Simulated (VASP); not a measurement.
Here is the system:

SrS is taken in the cubic space group Fm-3m (No. 225), the rock salt structure, Pearson symbol cF8. Lattice parameters: a = b = c = 6.062 Å, α = β = γ = 90.00°. Sr on 4a sees 6 S at 3.031 Å (octahedral). S on 4b is coordinated by 6 Sr at 3.031 Å (octahedral). (Neighbours: up to the widest gap in distance over summed covalent radii, below 1.35, at either atom; cation-cation and far metal-metal contacts left out.)
(The calculation used a cell of 2 atoms; values per cell refer to that cell.)

Method: PBE GGA, VASP's PBE PAW potentials (set 64) (plane waves; VASP 6.6.1). Numerical set-up: 480 eV cut-off, 8×8×8 Γ-centred mesh, Gaussian smearing of 0.050 eV, potentials Sr_sv S.

Each relaxation starts from this cell; other phases were not tried.

Task: The cell is relaxed at 10 GPa. What happens?

Result: The volume per atom goes from 27.85 to 23.99 Å³ (-13.9 %), and the cell becomes a = b = c = 5.7680 Å, α = β = γ = 90.00°, space group Fm-3m. The gap on the mesh goes from 2.50 to 2.14 eV.

Task: The cell is relaxed at 15 GPa. What happens?

Result: The volume per atom goes from 27.85 to 22.80 Å³ (-18.1 %), and the cell becomes a = 5.6709 Å, b = 5.6709 Å, c = 5.6709 Å, α = 90.00°, β = 90.00°, γ = 90.00°, space group Fm-3m. The gap on the mesh goes from 2.50 to 1.98 eV.

Failed runs are left out, and for metals the shear rows, which the mesh's noise covers.

The compound is SrS in the rock salt structure.
